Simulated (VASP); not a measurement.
Input:

```
Sn
1.0
    4.64129     0.00000     0.00000
   -2.32065     4.01948     0.00000
    0.00000     0.00000    26.54167
Sn
6
Cartesian
  2.32065   1.33983   9.90114
  0.00000   0.00000   8.97867
  0.00000   2.67965  13.73700
  2.32065   1.33983  12.80467
  0.00000   0.00000  17.56300
  0.00000   2.67965  16.64053
```

All values below come from r2SCAN meta-GGA, VASP's PBE PAW potentials (set 64) (plane waves; VASP). Numerical set-up: PREC = Normal, 400 eV cut-off, 7×7×1 Γ-centred mesh, first-order Methfessel-Paxton smearing of 0.10 eV, potentials Sn_d.

Unless said otherwise, spin-orbit coupling is left out, though it shifts the bands of the heavy elements here.

Task: Estimate the energy per atom (σ→0), band gap (on the k-mesh) with the smallest direct gap where there is one.

Result: 
```
Item                                                         Value
------------------------  ----------------------------------------
band gap (on the k-mesh)  none (metal, semimetal or under 0.01 eV)
energy per atom (σ→0)                              -24.450 eV/atom
```

The cell is a thin slab with vacuum, built from Sn (diamond, grey tin, stable below 13 °C): (111) face, bare and unreconstructed (1×1) on both sides, run without spin polarisation. Its dangling bonds are left unsaturated, and a real face can reconstruct, which may change whether it is metallic.
